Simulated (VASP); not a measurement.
These are PBE GGA, VASP's PBE PAW potentials (set 64) (plane waves; VASP) values and carry that method's errors.

The input files of a VASP run:

POSCAR:
```
Ga35N36
1
    4.8683178924    -8.4321738171     0.0000000000
    4.8683178924     8.4321738171     0.0000000000
    0.0000000000     0.0000000000    10.5562839808
Ga N
35 36
Direct
  0.2220723260   0.1111629507   0.2498155210
  0.1106572276   0.2215577851   0.9995724928
  0.2217036871   0.1102111901   0.7505259256
  0.1123646941   0.2212915958   0.5018044056
  0.2224104010   0.4445452091   0.2491473953
  0.1106280996   0.5555753978   0.9995662674
  0.2184323139   0.4423276481   0.7493219960
  0.1123427225   0.5575736814   0.5017236433
  0.2220127415   0.7774812124   0.2497530474
  0.1110590231   0.8888335468   0.0004826289
  0.2217676187   0.7776445137   0.7505441332
  0.1107527534   0.8886292255   0.4996036752
  0.5549876299   0.1108368618   0.2502162296
  0.4441185791   0.2215303073   0.9996251559
  0.5555521721   0.1108951140   0.7501052019
  0.4417705308   0.2213174673   0.5017746084
  0.5549997611   0.4445262218   0.2491462256
  0.4442772277   0.5554016009   0.9981187246
  0.5570047839   0.4423010328   0.7494660121
  0.5550982169   0.7772867527   0.2490728835
  0.4441122049   0.8890924230   0.9995466023
  0.5571572881   0.7811271788   0.7494340917
  0.4417058163   0.8868174551   0.5017009302
  0.8888180294   0.1109018897   0.2502349601
  0.7777549705   0.2221949312   0.0005922045
  0.8884988509   0.1109080032   0.7501378765
  0.7774035478   0.2220119486   0.4996016721
  0.8887112530   0.4446610056   0.2502138618
  0.7781586448   0.5556589093   0.9995670627
  0.8884488881   0.4437427940   0.7500845142
  0.7779309443   0.5576303504   0.5017943458
  0.8883548905   0.7775356049   0.2498516436
  0.7781613777   0.8890707477   0.9995610772
  0.8891389334   0.7776948050   0.7505488336
  0.7780094089   0.8870179719   0.5017870590
  0.2216278821   0.1104107481   0.4381142110
  0.1107733877   0.2216405437   0.1872718500
  0.2218853081   0.1105769872   0.9382137263
  0.1103715837   0.2208058829   0.6888925544
  0.2001679165   0.4333162556   0.4327546135
  0.1106922906   0.5557311824   0.1872136072
  0.2209016531   0.4436728401   0.9387420415
  0.1103419704   0.5557016569   0.6888484005
  0.2215806445   0.7776746978   0.4380598041
  0.1108136382   0.8887272053   0.1884958674
  0.2218777479   0.7777984249   0.9382043203
  0.1108608077   0.8884839173   0.6878853026
  0.5547467533   0.1105990952   0.4384020286
  0.4438142945   0.2216281214   0.1872689645
  0.5558070187   0.1111295060   0.9381341445
  0.4435977447   0.2208342298   0.6888920989
  0.5658700937   0.4334264451   0.4327900747
  0.4441620790   0.5554729931   0.1873467474
  0.5559228287   0.4436840622   0.9388438992
  0.4442646464   0.5553027317   0.7116030845
  0.5660397301   0.7992431819   0.4326567241
  0.4437726860   0.8888680387   0.1872340261
  0.5559993193   0.7787811437   0.9388296852
  0.4436492149   0.8890098887   0.6888394691
  0.8887153657   0.1107073573   0.4383910993
  0.7775301605   0.2221311335   0.1888058074
  0.8885829413   0.1111455796   0.9381552965
  0.7774999444   0.2218474687   0.6877456313
  0.8886536051   0.4446521058   0.4383957767
  0.7779331313   0.5558282344   0.1872527932
  0.8885287247   0.4439488570   0.9381220328
  0.7784941039   0.5557528682   0.6889085019
  0.8889216136   0.7777765680   0.4381473087
  0.7780348807   0.8889177394   0.1872427677
  0.8891609305   0.7778483080   0.9381778854
  0.7785718001   0.8890566673   0.6888599452
```

INCAR:
```
# general
SYSTEM     = Ga35N36
PREC       = Normal
ENCUT      = 400
LREAL      = Auto
LASPH      = .TRUE.
ISYM       = 0
NELECT     = 283.0

# electronic loop
EDIFF      = 1E-6
NELM       = 100
NELMIN     = 4
ALGO       = Fast
LMAXMIX    = 4

# smearing
ISMEAR     = 0
SIGMA      = 0.05

# functional
GGA        = PE

# spin
ISPIN      = 2
MAGMOM     = 71*0.0141
NUPDOWN    = 1

# output
LWAVE      = .TRUE.
LCHARG     = .FALSE.
LORBIT     = 11

# other
LHYPERFINE = .TRUE.
```

File KPOINTS:
```
Regular mesh
0
Gamma
  1 1 1
```

POTCAR, in this order: Ga N (PBE.64 set). Program: vasp_gam. Read from the step before: WAVECAR.

Output

### OSZICAR
```
       N       E                     dE             d eps       ncg     rms          rms(c)
DAV:   1    -0.428600158701E+03   -0.42860E+03   -0.60859E-07   496   0.179E-03    0.556E-04
RMM:   2    -0.428600158698E+03    0.23483E-08   -0.12606E-07   305   0.809E-04    0.294E-04
RMM:   3    -0.428600158697E+03    0.10223E-08   -0.21951E-08   134   0.471E-04    0.170E-04
RMM:   4    -0.428600158697E+03    0.16189E-09   -0.83366E-09    91   0.452E-04
   1 F= -.42860016E+03 E0= -.42858462E+03  d E =-.310737E-01  mag=     1.0000
```

### OUTCAR
```
------------------------ aborting loop because EDIFF is reached ----------------------------------------
  FORCE on cell =-STRESS in cart. coord.  units (eV):
  Direction    XX          YY          ZZ          XY          YZ          ZX
  --------------------------------------------------------------------------------------
  Total      -23.5660474    -23.2087306    -29.2221642     -0.0170020      0.0233784     -0.0502683
  in kB      -43.5650072    -42.9044590    -54.0210995     -0.0314305      0.0432182     -0.0929277
  external PRESSURE =     -46.8301886 kB  Pullay stress =       0.0000000 kB
  volume of cell :      866.68
      direct lattice vectors                 reciprocal lattice vectors
     4.868317892 -8.432173817  0.000000000     0.102704879 -0.059296690  0.000000000
     4.868317892  8.432173817  0.000000000     0.102704879  0.059296690  0.000000000
     0.000000000  0.000000000 10.556283981     0.000000000  0.000000000  0.094730305
 POSITION                                       TOTAL-FORCE (eV/Angst)
 -----------------------------------------------------------------------------------
      1.62230     -0.93521      2.63712        -0.005191     -0.000787      0.000569
      1.61733      0.93513     10.55177        -0.004613      0.000959      0.009526
      1.61587     -0.94012      7.92276         0.000826      0.001777     -0.007670
      1.62434      0.91849      5.29719        -0.001113      0.000436     -0.001070
      3.24695      1.87308      2.63007         0.002318     -0.002719     -0.006505
      3.24329      3.75187     10.55171        -0.002453     -0.000339     -0.001012
      3.21679      1.88792      7.91006         0.000441      0.004922      0.003314
      3.26137      3.75426      5.29634        -0.008457     -0.010459      0.002650
      4.86585      4.68381      2.63646        -0.000456      0.001596     -0.001835
      4.86779      6.55833      0.00509         0.000205      0.007500     -0.000554
      4.86546      4.68725      7.92296        -0.000189      0.005722     -0.002598
      4.86531      6.55919      5.27396        -0.002223     -0.002355     -0.015027
      3.24145     -3.74516      2.64135        -0.000307     -0.003881      0.000158
      3.24059     -1.87690     10.55233        -0.001284     -0.004440     -0.009721
      3.24448     -3.74943      7.91832         0.000985      0.005693     -0.002553
      3.22812     -1.85890      5.29688         0.001493      0.002818     -0.004259
      4.86601     -0.93153      2.63006         0.004051      0.001645     -0.001824
      4.86675      0.93702     10.53642         0.002759      0.009551      0.022301
      4.86494     -0.96720      7.91158         0.003370     -0.002023      0.000108
      6.48647      1.87353      2.62928        -0.003357     -0.005382      0.004163
      6.49046      3.75215     10.55150         0.001126     -0.001753      0.019234
      6.51519      1.88855      7.91124         0.005406      0.006405     -0.001146
      6.46767      3.75326      5.29610        -0.003751     -0.000329      0.008819
      4.86695     -6.55952      2.64155        -0.001715     -0.000433      0.000687
      4.86807     -4.68458      0.00625         0.003189      0.002191     -0.003561
      4.86543     -6.55678      7.91867        -0.000560      0.000919     -0.004159
      4.86547     -4.68316      5.27394        -0.000118     -0.001479     -0.011672
      6.49128     -3.74431      2.64133        -0.002300     -0.002894      0.003688
      6.49345     -1.87616     10.55171         0.006316     -0.008171     -0.002330
      6.48553     -3.74984      7.91811         0.002460      0.001654     -0.004777
      6.50194     -1.85761      5.29708        -0.003036     -0.004104      0.007478
      8.11008     -0.93445      2.63750         0.002702     -0.000078     -0.000752
      8.11662      0.93521     10.55165         0.016976     -0.003169     -0.009918
      8.11468     -0.93972      7.92301        -0.002780      0.002204      0.001444
      8.10588      0.91918      5.29701        -0.006850     -0.001744     -0.002858
      1.61647     -0.93780      4.62486        -0.001550     -0.000267      0.000368
      1.61830      0.93485      1.97689        -0.002061     -0.003454     -0.000952
      1.61853     -0.93857      9.90405        -0.000220     -0.003277     -0.002720
      1.61228      0.93120      7.27215         0.003177      0.003212     -0.002908
      3.08400      1.96595      4.56828         0.005477     -0.000089      0.002430
      3.24436      3.75265      1.97628        -0.000692     -0.000161      0.007081
      3.23536      1.87845      9.90963        -0.000803      0.003383     -0.000376
      3.24251      3.75535      7.27168         0.003910      0.003696     -0.002024
      4.86469      4.68908      4.62428         0.002085      0.001191     -0.000601
      4.86608      6.55950      1.98982        -0.000745     -0.000542     -0.006548
      4.86674      4.68762      9.90395        -0.001239      0.001138     -0.000337
      4.86513      6.55705      7.26151         0.001795      0.003381      0.006319
      3.23912     -3.74513      4.62790         0.002008      0.000228      0.000878
      3.23959     -1.87351      1.97686        -0.002328     -0.002768      0.003855
      3.24686     -3.74960      9.90321         0.003722      0.002944     -0.001142
      3.23467     -1.87838      7.27214         0.001786      0.003787     -0.003219
      4.86489     -1.11679      4.56865        -0.000724     -0.002227      0.001163
      4.86654      0.93859      1.97769        -0.000679     -0.004707     -0.007386
      4.86640     -0.94642      9.91070         0.002249     -0.004745     -0.001240
      4.86621      0.93629      7.51188        -0.004147      0.005823      0.011748
      6.64663      1.96641      4.56725        -0.004620     -0.009516      0.007777
      6.48772      3.75312      1.97650         0.001274     -0.001084     -0.000091
      6.49814      1.87854      9.91055        -0.000571      0.001667     -0.004597
      6.48781      3.75536      7.27159        -0.002989      0.003798     -0.002806
      4.86551     -6.56030      4.62778        -0.000001     -0.000400      0.002858
      4.86667     -4.68322      1.99309        -0.002838      0.000146     -0.000346
      4.86700     -6.55549      9.90343        -0.002252      0.002976     -0.003534
      4.86514     -4.68536      7.26004        -0.000885      0.002358      0.001325
      6.49096     -3.74390      4.62783        -0.002532     -0.002241      0.000955
      6.49317     -1.87283      1.97669        -0.002890     -0.003518      0.002714
      6.48692     -3.74877      9.90308         0.001028     -0.001292     -0.003039
      6.49554     -1.87819      7.27231        -0.000178      0.000931     -0.001729
      8.11402     -0.93719      4.62521         0.002150     -0.001527     -0.000874
      8.11526      0.93498      1.97659        -0.000527      0.002381      0.002370
      8.11553     -0.93861      9.90367         0.001606     -0.000952      0.004763
      8.11855      0.93163      7.27180        -0.000667      0.000272      0.001526
 -----------------------------------------------------------------------------------
    total drift:                                0.073583      0.017070     -0.081481
  FREE ENERGIE OF THE ION-ELECTRON SYSTEM (eV)
  ---------------------------------------------------
  free  energy   TOTEN  =      -428.6001586972 eV

  energy  without entropy=     -428.5690849695  energy(sigma->0) =     -428.58462183

 total charge

# of ion       s       p       d       tot
------------------------------------------
    1        0.983   1.334   0.349   2.667
    2        0.986   1.343   0.354   2.682
    3        0.984   1.343   0.355   2.681
    4        0.992   1.363   0.358   2.713
    5        0.985   1.349   0.353   2.686
    6        0.986   1.343   0.354   2.682
    7        0.985   1.361   0.360   2.707
    8        0.992   1.363   0.358   2.713
    9        0.983   1.335   0.350   2.668
   10        0.984   1.339   0.352   2.675
   11        0.984   1.342   0.354   2.681
   12        0.986   1.343   0.354   2.683
   13        0.982   1.328   0.347   2.656
...
```
(Selected blocks of OUTCAR.)

### OUTCAR
```
 val. band max:        2.3528408934   @ k =   0.0000   0.0000   0.0000

 cond. band min:       2.3999162648   @ k =   0.0000   0.0000   0.0000


 Fermi energy:         2.3669676197

 spin component 1

 k-point     1 :       0.0000    0.0000    0.0000
  band No.  band energies     occupation
      1     -13.0811      1.00000
      2     -12.2726      1.00000
      3     -12.2043      1.00000
      4     -11.8657      1.00000
      5     -11.8652      1.00000
      6     -11.8235      1.00000
      7     -11.8203      1.00000
      8     -11.8197      1.00000
      9     -11.7454      1.00000
     10     -11.2389      1.00000
     11     -11.2382      1.00000
     12     -11.2377      1.00000
     13     -11.1799      1.00000
     14     -11.1636      1.00000
     15     -11.1630      1.00000
     16     -11.1561      1.00000
     17     -11.1559      1.00000
     18     -11.1410      1.00000
     19     -11.1404      1.00000
     20     -11.1350      1.00000
     21     -10.9541      1.00000
     22     -10.8394      1.00000
     23     -10.4686      1.00000
     24     -10.4650      1.00000
     25     -10.4642      1.00000
     26     -10.4507      1.00000
     27     -10.4235      1.00000
     28     -10.4225      1.00000
     29     -10.4116      1.00000
     30     -10.4005      1.00000
     31     -10.3194      1.00000
     32     -10.3192      1.00000
     33     -10.3034      1.00000
     34     -10.2964      1.00000
     35     -10.2957      1.00000
     36     -10.2570      1.00000
     37      -4.2015      1.00000
     38      -3.5436      1.00000
     39      -3.4876      1.00000
     40      -3.4871      1.00000
     41      -3.4211      1.00000
     42      -3.3344      1.00000
     43      -3.3337      1.00000
     44      -3.2904      1.00000
     45      -3.2835      1.00000
     46      -3.2833      1.00000
     47      -3.1139      1.00000
     48      -2.9616      1.00000
     49      -2.9548      1.00000
...
```

At this cut-off the stress carries a Pulay error, which pulls relaxed volumes low. The cell is charged, with a uniform compensating background.  The supercell is sampled at Γ alone, which is coarse: total energies, pressure and levels can be off, energies of defects by several tenths of an eV.

The cell is a supercell with a defect, built from GaN (wurtzite): vac_Ga, charge +2. NUPDOWN holds the total moment at 1 μB, a low-spin state; states of higher spin, which can lie lower for gallium vacancies, aren't covered by this run. The printed band edges lie on either side of the Fermi level among the vacancy's hole states, so their difference isn't the band gap of GaN.
